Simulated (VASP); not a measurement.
# P in VASP: notebook

Runs on P. Level: PBE. Tasks: single point.

All numbers are computed with VASP 6.6.1; they aren't measurements. Logs are shortened: lines on timing, memory, paths and dates and some standing lists are left out, and cuts for length are marked.

## Step 1: The cell of the first run

The cell holds a slab with vacuum, 2 atoms: a = 3.281 Å, b = 3.281 Å, c = 25.700 Å, α = 90.00°, β = 90.00°, γ = 120.00°.

## Step 2: Single point, PBE

Contents of INCAR:

```
SYSTEM = P
PREC = Accurate ; ENCUT = 520
EDIFF = 1E-6 ; ISMEAR = 0
SIGMA = 0.01 ; LREAL = .FALSE.
LASPH = .TRUE. ; NELM = 80
ALGO = Normal ; ISIF = 2
LWAVE = .FALSE. ; LCHARG = .FALSE.
LDIPOL = .TRUE. ; IDIPOL = 3
DIPOL = 0.5 0.5 0.500 ; GGA = PE
NBANDS = 12 ; LUSENCCL = .FALSE.
```

Contents of KPOINTS:

```
regular mesh
0
G
  6 6 1
  0 0 0
```

Contents of POSCAR:

```
P
1.0
    3.2807692627      0.0000000000      0.0000000000
   -1.6403846314      2.8412295255      0.0000000000
    0.0000000000      0.0000000000     25.7000000000
P
2
Direct
    0.3333333333      0.6666666667      0.4758938864
    0.6666666667      0.3333333333      0.5241061136
```

Potentials or basis: VASP PAW PBE potentials, release 64 (P).

Launch:

```
$ cat potpaw_PBE.64/P/POTCAR > POTCAR
$ mpirun -np 1 vasp_std > vasp.out
```

OUTCAR:

```text
SYSTEM = P
   PREC = Accurate
   ENCUT = 520
   EDIFF = 1E-6
   ISMEAR = 0
   LREAL = .FALSE.
   LASPH = .TRUE.
   NELM = 80
   ISIF = 2
   GGA = PE

 ion  position               nearest neighbor table
   1  0.333  0.667  0.476-   2 2.26   2 2.26   2 2.26
   2  0.667  0.333  0.524-   1 2.26   1 2.26   1 2.26

  LATTYP: Found a hexagonal cell.
 ALAT       =     3.2807692627
 C/A-ratio  =     7.8335286459

  Lattice vectors:

 A1 = (   3.2807692627,   0.0000000000,   0.0000000000)
 A2 = (  -1.6403846314,   2.8412295255,   0.0000000000)
 A3 = (   0.0000000000,   0.0000000000,  25.7000000000)

Analysis of symmetry for initial positions (statically):
=====================================================================
 Subroutine PRICEL returns:
 Original cell was already a primitive cell.

 Routine SETGRP: Setting up the symmetry group for a
 hexagonal supercell.

 Subroutine GETGRP returns: Found 12 space group operations
 (whereof 12 operations were pure point group operations)
 out of a pool of 24 trial point group operations.

The static configuration has the point symmetry D_3d.

Analysis of symmetry for dynamics (positions and initial velocities):
=====================================================================
 Subroutine PRICEL returns:
 Original cell was already a primitive cell.

 Routine SETGRP: Setting up the symmetry group for a
 hexagonal supercell.

 Subroutine GETGRP returns: Found 12 space group operations
 (whereof 12 operations were pure point group operations)
 out of a pool of 24 trial point group operations.

The dynamic configuration has the point symmetry D_3d.

 Subroutine INISYM returns: Found 12 space group operations
 (whereof 12 operations are pure point group operations),
 and found     1 'primitive' translations

----------------------------------------------------------------------------------------

                                     Primitive cell

  volume of cell :     239.5605

  direct lattice vectors                    reciprocal lattice vectors
     3.280769263  0.000000000  0.000000000     0.304806562  0.175980151 -0.000000000
    -1.640384631  2.841229526  0.000000000     0.000000000  0.351960301  0.000000000
     0.000000000  0.000000000 25.700000000     0.000000000 -0.000000000  0.038910506

  length of vectors
     3.280769263  3.280769263 25.700000000     0.351960301  0.351960301  0.038910506

  position of ions in fractional coordinates (direct lattice)
     0.333333333  0.666666667  0.475893886
     0.666666667  0.333333333  0.524106114

  ion indices of the primitive-cell ions
   primitive index   ion index
                 1           1
                 2           2

----------------------------------------------------------------------------------------

 KPOINTS: regular mesh

Automatic generation of k-mesh.
 Grid dimensions read from file:
 generate k-points for:    6    6    1

 Generating k-lattice:

  Cartesian coordinates                     Fractional coordinates (reciprocal lattice)
     0.050801094  0.029330025 -0.000000000     0.166666667  0.000000000  0.000000000
     0.000000000  0.058660050  0.000000000     0.000000000  0.166666667  0.000000000
     0.000000000 -0.000000000  0.038910506     0.000000000  0.000000000  1.000000000

  Length of vectors
     0.058660050  0.058660050  0.038910506

  Shift w.r.t. Gamma in fractional coordinates (k-lattice)
     0.000000000  0.000000000  0.000000000

 Subroutine IBZKPT returns following result:
 ===========================================

 Found      7 irreducible k-points:

 Following reciprocal coordinates:
            Coordinates               Weight
  0.000000  0.000000  0.000000      1.000000
  0.166667  0.000000  0.000000      6.000000
  0.333333  0.000000  0.000000      6.000000
  0.500000  0.000000  0.000000      3.000000
  0.166667  0.166667  0.000000      6.000000
  0.333333  0.166667  0.000000     12.000000
  0.333333  0.333333  0.000000      2.000000
   k-points           NKPTS =      7   k-points in BZ     NKDIM =      7   number of bands    NBANDS=     12
   number of dos      NEDOS =    301   number of ions     NIONS =      2
   total plane-waves  NPLWV = 110592
   dimension x,y,z NGX =    24 NGY =   24 NGZ =  192
   dimension x,y,z NGXF=    48 NGYF=   48 NGZF=  384
   ions per type =               2
   NGX,Y,Z   is equivalent  to a cutoff of  12.16, 12.16, 12.42 a.u.
   NGXF,Y,Z  is equivalent  to a cutoff of  24.32, 24.32, 24.84 a.u.
 SYSTEM =  P
   PREC   = accura    normal or accurate (medium, high low for compatibility)
   ISTART =      0    job   : 0-new  1-cont  2-samecut
   ICHARG =      2    charge: 1-file 2-atom 10-const
   ISPIN  =      1    spin polarized calculation?
   LNONCOLLINEAR =      F non collinear calculations
   LSORBIT =      F    spin-orbit coupling
   LASPH  =      T    aspherical Exc in radial PAW
   ENCUT  =  520.0 eV  38.22 Ry    6.18 a.u.   6.10  6.10 47.78*2*pi/ulx,y,z
   NELM   =     80;   NELMIN=  2; NELMDL= -5     # of ELM steps
   EDIFF  = 0.1E-05   stopping-criterion for ELM
   LREAL  =      F    real-space projection
   EDIFFG = 0.1E-04   stopping-criterion for IOM
   NSW    =      0    number of steps for IOM
   IBRION =     -1    ionic relax: 0-MD 1-quasi-New 2-CG
   NFREE  =      0    steps in history (QN), initial steepest desc. (CG)
   ISIF   =      2    stress and relaxation
   ISYM   =      2    0-nonsym 1-usesym 2-fastsym
   POTIM  = 0.5000    time-step for ionic-motion
   TEBEG  =    0.0;   TEEND  =   0.0 temperature during run
   PSTRESS=    0.0 pullay stress
   NELECT =      10.0000    total number of electrons
   NUPDOWN=      -1.0000    fix difference up-down
   EMIN   =  10.00;   EMAX   =-10.00  energy-range for DOS
   EFERMI =   0.00;   METHOD = LEGACY
   ISMEAR =     0;   SIGMA  =   0.01  broadening in eV -4-tet -1-fermi 0-gaus
   EFERMI_NEDOS =   21; number of points for ismear=-14 and -15
   IALGO  =     38    algorithm
   IMIX   =      4    mixing-type and parameters
     AMIX     =   0.40;   BMIX     =  1.00
     AMIX_MAG =   1.60;   BMIX_MAG =  1.00
  volume/ion in A,a.u.               =     119.78       808.32
  Fermi-wavevector in a.u.,A,eV,Ry     =   0.567897  1.073170  4.387978  0.322507
  Thomas-Fermi vector in A             =   1.606900
   LORBIT       =      0    0 simple, 1 ext, 2 COOP (PROOUT), +10 PAW based schemes
   GGA     = PE    functional components
   LHFCALC =     F    Hartree Fock is set to
   AEXX    =    0.0000 exact exchange contribution
   IVDW    =     0    specifies the selected vdW correction
   LEPSILON=     F    determine dielectric tensor
   LRPA    =     F    only Hartree local field effects (RPA)
 non-spin polarized calculation
 Gauss-broadening in eV      SIGMA  =   0.01
  energy-cutoff  :      520.00
  volume of cell :      239.56
 maximum number of plane-waves:      6498
   NGX = 13   NGY = 13   NGZ = 95

 number of electron      10.0000000 magnetization

 number of electron       9.9999998 magnetization

 dipolmoment           0.000000      0.000000     -0.000000 electrons x Angstroem

 Free energy of the ion-electron system (eV)
  ---------------------------------------------------
  ext. energy  EPLUGINS =         0.00000000
  ---------------------------------------------------
  free energy    TOTEN  =       -10.70829214 eV

  energy without entropy =      -10.70829214  energy(sigma->0) =      -10.70829214

 E-fermi :  -4.2966     XC(G=0):  -2.0600

 val. band max:       -4.3513325899   @ k =   0.1667   0.1667   0.0000
 cond. band min:      -2.3872481159   @ k =   0.3333   0.0000   0.0000
 fundamental gap:      1.9640844741
 Fermi energy:        -4.2965802383

 k-point     1 :       0.0000    0.0000    0.0000
  band No.  band energies     occupation
      1     -18.4271      2.00000
      2     -10.7445      2.00000
      3      -4.7431      2.00000
      4      -4.4577      2.00000
      5      -4.4577      2.00000
      6      -0.5363      0.00000
      7      -0.4281      0.00000
      8      -0.4281      0.00000
      9       1.0105      0.00000
     10       1.5477      0.00000
     11       1.9752      0.00000
     12       2.2101      0.00000

 k-point     2 :       0.1667    0.0000    0.0000
  band No.  band energies     occupation
      1     -17.9825      2.00000
      2     -10.4932      2.00000
      3      -6.9199      2.00000
      4      -5.2407      2.00000
      5      -4.5149      2.00000
      6      -1.4108      0.00000
      7       0.5261      0.00000
      8       1.2820      0.00000
      9       1.5613      0.00000
     10       2.0820      0.00000
     11       2.4750      0.00000
     12       2.7253      0.00000

 k-point     3 :       0.3333    0.0000    0.0000
  band No.  band energies     occupation
      1     -16.7005      2.00000
      2     -11.3580      2.00000
      3      -8.3824      2.00000
      4      -6.2335      2.00000
      5      -4.6170      2.00000
      6      -2.3872      0.00000
      7      -0.2044      0.00000
      8       1.0841      0.00000
      9       2.9245      0.00000
     10       3.0676      0.00000
     11       3.8311      0.00000
     12       4.1944      0.00000

 k-point     4 :       0.5000    0.0000    0.0000
  band No.  band energies     occupation
      1     -15.3128      2.00000
      2     -13.2799      2.00000
      3      -7.4767      2.00000
      4      -6.6059      2.00000
      5      -5.6976      2.00000
      6      -2.3130      0.00000
      7      -0.7790      0.00000
      8       1.0143      0.00000
      9       2.1170      0.00000
     10       5.4122      0.00000
     11       5.4142      0.00000
     12       5.8695      0.00000

 k-point     5 :       0.1667    0.1667    0.0000
  band No.  band energies     occupation
      1     -17.1134      2.00000
      2     -10.6491      2.00000
      3      -8.1901      2.00000
      4      -7.0652      2.00000
      5      -4.3513      2.00000
      6      -0.8309      0.00000
      7      -0.0732      0.00000
      8       1.5638      0.00000
      9       2.1944      0.00000
     10       2.5187      0.00000
     11       3.2643      0.00000
     12       3.6366      0.00000

 k-point     6 :       0.3333    0.1667    0.0000
  band No.  band energies     occupation
      1     -15.5330      2.00000
      2     -12.6064      2.00000
      3      -8.4303      2.00000
      4      -7.3061      2.00000
      5      -5.1663      2.00000
      6      -1.2476      0.00000
      7      -0.1729      0.00000
      8       0.7560      0.00000
      9       2.8703      0.00000
     10       4.5395      0.00000
     11       5.1411      0.00000
     12       5.3972      0.00000

 k-point     7 :       0.3333    0.3333    0.0000
  band No.  band energies     occupation
      1     -13.9551      2.00000
      2     -13.9551      2.00000
      3      -9.6686      2.00000
      4      -6.0754      2.00000
      5      -6.0754      2.00000
      6      -2.1465      0.00000
      7       1.2200      0.00000
      8       1.2200      0.00000
      9       3.9849      0.00000
     10       5.3645      0.00000
     11       5.3645      0.00000
     12       5.7011      0.00000

------------------------ aborting loop because EDIFF is reached ----------------------------------------

 vacuum level on the upper side and lower side of the slab       (xc-potential included)        -0.008        -0.008

  FORCE on cell =-STRESS in cart. coord.  units (eV):
  Direction    XX          YY          ZZ          XY          YZ          ZX
  --------------------------------------------------------------------------------------
  -------------------------------------------------------------------------------------
  Total        0.0400111      0.0400111     -0.1200112     -0.0000000      0.0000000      0.0000000
  in kB        0.2675940      0.2675940     -0.8026336     -0.0000000      0.0000000      0.0000000
  external PRESSURE =      -0.0891485 kB  Pullay stress =       0.0000000 kB

 VOLUME and BASIS-vectors are now :
 -----------------------------------------------------------------------------
  energy-cutoff  :      520.00
  volume of cell :      239.56
      direct lattice vectors                 reciprocal lattice vectors
     3.280769263  0.000000000  0.000000000     0.304806562  0.175980151 -0.000000000
    -1.640384631  2.841229526  0.000000000     0.000000000  0.351960301  0.000000000
     0.000000000  0.000000000 25.700000000     0.000000000 -0.000000000  0.038910506

 POSITION                                       TOTAL-FORCE (eV/Angst)
 -----------------------------------------------------------------------------------
     -0.00000      1.89415     12.23047         0.000000     -0.000000      0.090828
      1.64038      0.94708     13.46953        -0.000000      0.000000     -0.090828
 -----------------------------------------------------------------------------------
    total drift:                                0.000000     -0.000000      0.000000

  FREE ENERGIE OF THE ION-ELECTRON SYSTEM (eV)
  ---------------------------------------------------
  free  energy   TOTEN  =       -10.7082921403 eV

  energy  without entropy=      -10.7082921403  energy(sigma->0) =      -10.70829214

 vacuum level on the upper side and lower side of the slab         1.797         1.797
```

It took 22 s on 1 × NVIDIA H100 80GB with 1 thread of AMD EPYC 7R13 (Zen 3), shared host; peak memory 1.3 GiB.

Results:

```yaml
Free_energy: -10.7083 eV
Largest_force: 0.091 eV/Å
Band_gap_on_the_k_mesh: 1.96 eV (least direct gap 2.23 eV)
```

Forces on the atoms (eV/Å):
```
P    0.000  0.000  0.091
P    0.000  0.000 -0.091
```

[end of part 1 of 2]
